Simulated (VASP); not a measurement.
These are LDA (Ceperley-Alder, Perdew-Zunger), VASP's LDA PAW potentials (set 64) (plane waves; VASP) values and carry that method's errors.

VASP input:

INCAR:
```
! general
SYSTEM =Y2O3
PREC   =Accurate
ENCUT  =240   ! plane-wave cut-off (eV)
LREAL  =Auto
LASPH  =.TRUE.   ! aspherical one-centre terms

! electronic loop
EDIFF  =1E-03   ! SCF stop (eV)
NELM   =100
ALGO   =Normal   ! blocked Davidson
LMAXMIX=4   ! l cut-off of mixed one-centre charges

! smearing
ISMEAR =0   ! Gaussian
SIGMA  =0.05   ! width (eV)

! ions
ISIF   =2   ! forces and stress, cell fixed

! output
LWAVE  =.FALSE.
LCHARG =.FALSE.
```

KPOINTS:
```
Automatic mesh
0
Gamma
1 1 1
0 0 0
```

### POSCAR
```
Y2O3
1.0
 -5.2582880000   5.2582880000   5.2582880000
  5.2582880000  -5.2582880000   5.2582880000
  5.2582880000   5.2582880000  -5.2582880000
Y O
16 24
Cartesian
  2.6291440000   2.6291440000   2.6291440000
 -2.6291440000   2.6291440000   2.6291440000
  2.6291440000   2.6291440000  -2.6291440000
  2.6291440000  -2.6291440000   2.6291440000
  4.9059827040   0.0000000000   2.6291440000
  0.3523052960   0.0000000000   7.8874320000
  2.6291440000   4.9059827040  -0.0000000000
  7.8874320000   0.3523052960   0.0000000000
  0.0000000000   2.6291440000   4.9059827040
  0.0000000000   7.8874320000   0.3523052960
  0.3523052960   5.2582880000   2.6291440000
  4.9059827040   5.2582880000  -2.6291440000
  2.6291440000   0.3523052960   5.2582880000
 -2.6291440000   4.9059827040   5.2582880000
  5.2582880000   2.6291440000   0.3523052960
  5.2582880000  -2.6291440000   4.9059827040
  4.1067229280   1.6079844704   4.0299519232
  6.4098530720   3.6503035296   4.0299519232
  1.1515650720   1.6079844704   6.4866240768
 -1.1515650720   3.6503035296   6.4866240768
  4.0299519232   4.1067229280   1.6079844704
  4.0299519232   6.4098530720   3.6503035296
  6.4866240768   1.1515650720   1.6079844704
  6.4866240768  -1.1515650720   3.6503035296
  1.6079844704   4.0299519232   4.1067229280
  3.6503035296   4.0299519232   6.4098530720
  1.6079844704   6.4866240768   1.1515650720
  3.6503035296   6.4866240768  -1.1515650720
  1.1515650720   3.6503035296   1.2283360768
 -1.1515650720   1.6079844704   1.2283360768
  4.1067229280   3.6503035296  -1.2283360768
  6.4098530720   1.6079844704  -1.2283360768
  1.2283360768   1.1515650720   3.6503035296
  1.2283360768  -1.1515650720   1.6079844704
 -1.2283360768   4.1067229280   3.6503035296
 -1.2283360768   6.4098530720   1.6079844704
  3.6503035296   1.2283360768   1.1515650720
  1.6079844704   1.2283360768  -1.1515650720
  3.6503035296  -1.2283360768   4.1067229280
  1.6079844704  -1.2283360768   6.4098530720
```

POTCAR, in this order: Y_sv O (LDA.64 set). Program: vasp_std.

This cut-off is far too low for the O potential: nearly all of the computed pressure is Pulay error, not real strain of the crystal, and it would pull relaxed volumes low. The energy and forces aren't converged in the cut-off either.

Problem. Estimate the energy per atom (σ→0), pressure, largest force.

Solution. 
```yaml
energy per atom (σ→0): -10.162 eV/atom
pressure: -78.81 GPa
largest_force: 0.511 eV/Å
```

OSZICAR:
```
...
DAV:   7    -0.407031952722E+03    0.27924E+01   -0.25401E+01   544   0.998E+00    0.488E+01
DAV:   8    -0.406593469575E+03    0.43848E+00   -0.43059E+00   456   0.438E+00    0.433E+00
DAV:   9    -0.406508574261E+03    0.84895E-01   -0.12798E+00   448   0.216E+00    0.189E+00
DAV:  10    -0.406486584605E+03    0.21990E-01   -0.17604E-01   456   0.101E+00    0.848E-01
DAV:  11    -0.406489289329E+03   -0.27047E-02   -0.20137E-02   448   0.300E-01    0.374E-01
DAV:  12    -0.406486671053E+03    0.26183E-02   -0.12502E-02   360   0.226E-01    0.944E-02
DAV:  13    -0.406486735832E+03   -0.64779E-04   -0.66736E-04   216   0.580E-02
   1 F= -.40648674E+03 E0= -.40648674E+03  d E =-.449674E-18
```

The structure was generated: Y2O3 was put into an ordered model structure, a phase also known from measurement. The cell was not relaxed at this level. The k-mesh is coarse (spacing up to 0.84 per Å, 2π included), so the numbers may not be converged in it. The run is one of a series of settings (EDIFF = 1E-03, ENCUT = 240, GGA removed, KPOINTS 1×1×1 Γ-centred mesh, POTCAR Y_sv O (LDA.64 set) against the base run), some of them coarse on purpose.
